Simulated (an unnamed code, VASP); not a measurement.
**Cross-check of In2O between VASP and the unnamed code**

One calculation is typed for both programs; each brings its own data sets. How far apart do they land? The cell is generated by rule, not measured, and may not be a known phase. The cell is taken from a series of runs on this material, whose earlier steps may have relaxed, scaled, displaced or heated it; both programs get it as it stands.

Method: plane waves, with VASP 6.6.1 beside it; PBE with D4, in the unnamed code.

The structure was built from a prototype and need not be the compound's stable phase.

### 1. Starting point

Symmetry: Fm-3m, No. 225, cubic system. The conventional cell has a = 6.338 Å, b = 6.338 Å, c = 6.338 Å, α = 90.00°, β = 90.00°, γ = 90.00°. Nearest to In lie 4 O at 2.74 Å. Nearest to O lie 8 In at 2.74 Å. Farther neighbours and most contacts between anions are not listed.

### 2. The unnamed code: zone-centre phonons, PBE with D4

The unnamed code runs on its default PAW (the set named soft_2) files.

Second derivatives magnify differences that forces hide, and they need a tight electronic threshold.

File input.yaml:

```yaml
crystal:
  lattice:
    - [0.0, 3.1691648939, 3.1691648939]
    - [3.1691648939, 0.0, 3.1691648939]
    - [3.1691648939, 3.1691648939, 0.0]
  atoms:
    - { symbol: In, position: [0.25, 0.25, 0.25] }
    - { symbol: In, position: [0.75, 0.75, 0.75] }
    - { symbol: O, position: [0.0, 0.0, 0.0] }
kpoints:
  mp_grid: { grid: [12, 12, 12] }
hamiltonian:
  xc: pbe
  dispersion: d4
scf:
  occupations: { method: methfessel_paxton, width: 0.2 }
output:
  eigenvalues: true
phonons:
  method: dfpt
```

Started as:

```sh
> dft run input.yaml --threads 8 --pin off --max-ram 14336MiB --backend cpu --events-out ev --progress --plain --runs-dir out
```

Numbers of over 12 decimals in the logs are rounded to 6 here.

The log of the run:

```text
zone centre: on kpoints.mp_grid the ground state, and the responses unless they are solved on pairs of k-points, stand on 163 of the mesh's 1728 k-points, reduced under 8 symmetry operations, with k and −k counted as one. Each operation leaves every solved displacement unchanged or reverses it
Engine: dft, x86_64-unknown-linux-gnu
Pseudopotentials: kind: paw
Pseudopotential: In, paw, valence charge 13, recommended cutoff 420 eV (normal), In.paw
Pseudopotential: O, paw, valence charge 6, recommended cutoff 420 eV (normal), O.paw
Functional definition: PBE
  parameter kappa = 0.804
  parameter beta = 0.066725
  exchange = pbe_x(kappa = kappa, mu = beta*pi^2/3)
  correlation = pbe_c(beta = beta)
Crystal: 3 atoms, lattice volume = 63.660 Å³
Basis set: ecut = 420 eV, 1243 PW (Γ), exchange–correlation on 60×60×60 points (8 copies of the dense FFT grid, shifted against one another)
Bands: 20, of which v1, the nominal top of the filled ones, is band 16 counted from 1 (15 counted from 0)
Symmetry: 48 space group operations
k-points: 163 of 1728 (irreducible under 8 space group operations, time reversal used)
Non-local potential: In, projectors of the file, l = 0: 2, l = 1: 2, l = 2: 2, l = 3: 2
Non-local potential: O, projectors of the file, l = 0: 2, l = 1: 2, l = 2: 1
PAW form: soft (Blöchl's): semilocal exchange-correlation on the pseudo side does not see the compensation charge
PAW one-centre angular grid: In, 590 points (default); XC on 64 Gauss nodes
PAW one-centre angular grid: O, 110 points (default); XC on 64 Gauss nodes
Initial density: superposition of atomic densities (neutral atoms: chi_scale 0, normalization atom), corrected by the library's trained network
Initial wavefunctions: pseudopotential atomic-orbital guess
Functional: x = pbe(κ = 0.804, μ = 0.219515), c = pbe(β = 0.066725)
SCF iter   1: F=—  HF=-11761.941231 eV  |F-HF|=—  |Δ(HF+E_count)|=         —  Δρ=1.98e-3  dr2=4.27e-3  ethr=1.77e-3  ⟨swp⟩=5.2  Hψ=14528  notcnv=0
preconditioner: auto → Kerker (q_TF=auto, 2.433 Å⁻¹)  [metal: Δε(μ)=0.026 eV  Ē_g=14.243 eV  σ=0.200 eV  W_gap=0.11  n_scr=14 (ndim 8)  ℏωp=26.3 eV  f_vac=0.007  D(μ)=1.32/eV (n_scr^D=8)]
SCF iter   2: F=—  HF=-11761.939478 eV  |F-HF|=—  |Δ(HF+E_count)|=   1.75e-3  S|Δr|=    0.00e0  Δρ=1.41e-3  dr2=1.69e-3  ethr=1.33e-5  ⟨swp⟩=2.2  Hψ=6388  notcnv=0
SCF iter   3: F=—  HF=-11761.939736 eV  |F-HF|=—  |Δ(HF+E_count)|=   2.58e-4  S|Δr|=    0.00e0  Δρ=5.53e-4  dr2=4.06e-4  ethr=5.29e-6  ⟨swp⟩=1.1  Hψ=3270  notcnv=0
SCF iter   4: F=—  HF=-11761.939773 eV  |F-HF|=—  |Δ(HF+E_count)|=   3.69e-5  S|Δr|=    0.00e0  Δρ=2.98e-4  dr2=1.30e-4  ethr=1.27e-6  ⟨swp⟩=2.1  Hψ=5665  notcnv=0
SCF iter   5: F=—  HF=-11761.939821 eV  |F-HF|=—  |Δ(HF+E_count)|=   4.76e-5  S|Δr|=    0.00e0  Δρ=1.02e-4  dr2=8.82e-6  ethr=4.07e-7  ⟨swp⟩=2.6  Hψ=5735  notcnv=0
SCF iter   6: F=—  HF=-11761.939824 eV  |F-HF|=—  |Δ(HF+E_count)|=   3.29e-6  S|Δr|=    0.00e0  Δρ=2.30e-5  dr2=5.07e-7  ethr=2.75e-8  ⟨swp⟩=3.0  Hψ=5882  notcnv=0
SCF iter   7: F=—  HF=-11761.939825 eV  |F-HF|=—  |Δ(HF+E_count)|=   1.47e-6  S|Δr|=    0.00e0  Δρ=6.61e-6  dr2=2.40e-8  ethr=1.59e-9  ⟨swp⟩=2.0  Hψ=5719  notcnv=0
SCF iter   8: F=—  HF=-11761.939825 eV  |F-HF|=—  |Δ(HF+E_count)|=   5.88e-9  S|Δr|=    0.00e0  Δρ=2.52e-6  dr2=2.18e-9  ethr=7.51e-11  ⟨swp⟩=2.0  Hψ=4465  notcnv=0
SCF iter   9: F=—  HF=-11761.939825 eV  |F-HF|=—  |Δ(HF+E_count)|=  8.73e-10  S|Δr|=    0.00e0  Δρ=2.34e-7  dr2=2.19e-11  ethr=6.80e-12  ⟨swp⟩=2.0  Hψ=5288  notcnv=0
SCF iter  10: F=-11761.939825 eV  HF=-11761.939825 eV  |F-HF|=3.64e-12  |Δ(HF+E_count)|=  7.28e-12  S|Δr|=    0.00e0  Δρ=2.66e-8  dr2=3.15e-13  ethr=1.00e-12  ⟨swp⟩=5.8  Hψ=13823  notcnv=0
SCF 1 converged in 10 iterations: F = -11761.939825 eV  dr2 = 3.15e-13
  greatest PAW one-centre occupation: 0.983 electrons in one spin orbital (limit 2), on the In atom at site 1 (counted from 0), in its partial waves of l = 2
DFPT response loops at Γ: preconditioner auto → Kerker (q_TF=auto, 2.433 Å⁻¹) (partly filled bands, converged f_vac=0.016); β = 1.00, the filter's whole step (`scf.mixing.beta` (0.50) is not read by the response loops under this deck's `scf.mixing.preconditioner`; to damp them name `kerker` or `kerker_dos`, under which they read `scf.mixing.beta`, and type it under 1.00, their step now; both keys bind the ground state too); Broyden in place of MSR1
SCF converged after 10 iterations
Stability not checked: this state was not tested for a lower state beside it, because cold or Methfessel-Paxton smearing, or corrected tetrahedra, fill the levels in a way that the test cannot read (fill_not_monotonic; see scf.lower_state_search)
Free energy (F): -11761.939825 eV
Harris-Foulkes:  -11761.939825 eV  (|F-HF|=3.64e-12)
Internal energy: -11761.942175 eV  (E = F + TS)
E sigma→0 (E₀):  -11761.940413 eV
Entropy (-TS):   0.002350 eV (0.783 meV/atom)
Fermi energy:    8.731511 eV
--- Per-component energies (eV) ---
  E_band       = -72.717214
  E_kinetic    = 652.555808
  E_local      = -2574.683498  (includes V_loc(G=0)·N_el)
  E_nonlocal   = 780.398301
  E_hartree    = 995.183133
  E_xc         = -505.744301
  E_vxc        = -293.642357  (∫ρ·V_xc dr)
  E_paw        = -8458.420508  (= ΣΔE_a)
  E_vpaw       = -627.714060  (= ΣTr[D̂ρ^β])
  E_aug_tail   = 0.002338  (compensation charges beyond the density's cutoff)
  E_ewald      = -2650.405780
  E_disp       = -0.827667  (pairwise vdW)
  E_smearing   = 0.002350  (= −TS)
  E_closure    = 0.000000  (closes the sum)
  Σ components = -11761.939825   (vs F -11761.939825, Δ=0.00e0)
--- Band table (eV; the first three rows and the last of 163) ---
  k-point 0: bands = [... 12 lower, 6.2380, 6.2380, 6.2380, 10.5573, 10.6754, 10.6754, 10.6754, 15.5330]
  k-point 1: bands = [... 12 lower, 6.2097, 6.2097, 6.2105, 9.4982, 10.7504, 10.7504, 11.7994, 15.2745]
  k-point 2: bands = [... 12 lower, 6.0433, 6.1365, 6.1365, 8.6939, 10.9478, 10.9478, 12.7020, 14.8039]
  k-point 162: bands = [... 12 lower, 3.3325, 4.7420, 8.3394, 8.3394, 8.8130, 9.2063, 13.5763, 13.5763]
--- Phonons (Γ-DFPT): 2 representative perturbations + reference, on 163 of 1728 k-points (Σ response iterations 6) ---
  k mesh reduced under 8 symmetry operations, with k and −k counted as one. Each operation leaves every solved displacement unchanged or reverses it
  ASR residual: 4.082e-5 → 0.000e0 eV/Å²; symmetrization residual: 2.686e-6 eV/Å²
  pairwise dispersion correction: d4 (s6 = 1.0, s8 = 0.95948085, s9 = 1.0, a1 = 0.38574991, a2_bohr = 4.80688534), with the weights of each atom's references fixed at the reference crystal's, and the forces and stress that the weights' published response gives there kept as a pressure on the atom's counted neighbours (hamiltonian.dispersion)
  ASR residual per site (eV/Å²): 4.08e-5 4.08e-5 1.07e-5
  Γ frequencies (cm⁻¹): -119.13 -119.13 -119.13 0.00 0.00 0.00 103.03 103.03 103.03
  non-analytic LO–TO correction: not included (Born effective charges unavailable; polar crystals: no LO–TO splitting at Γ)
```

Run time: 6.8 s. Hardware: 8 threads of Intel Xeon Platinum 8488C (Sapphire Rapids), shared host; peak memory 1.1 GiB.

Reading the cycles: dr2 is the Hartree energy of the density residual (eV), the measure of convergence; HF is the Harris–Foulkes estimate of the energy, which meets the free energy F at convergence.

(Part 1 of 2 ends here.)

[Lines on the potential files, build, host, timing and source positions are cut from VASP's logs without a mark.]

[Logs are printed without paths, hosts, clocks, repeated set-up lines and the standing remarks that a program may print on its own settings, such as how far it seeks lower states.]

[Hosts, paths, dates, database ids (printed as entryN), source tags and the programs' standing remarks are cut or masked in the printed files.]

[VASP runs that did not converge can be left out without a line of their own.]
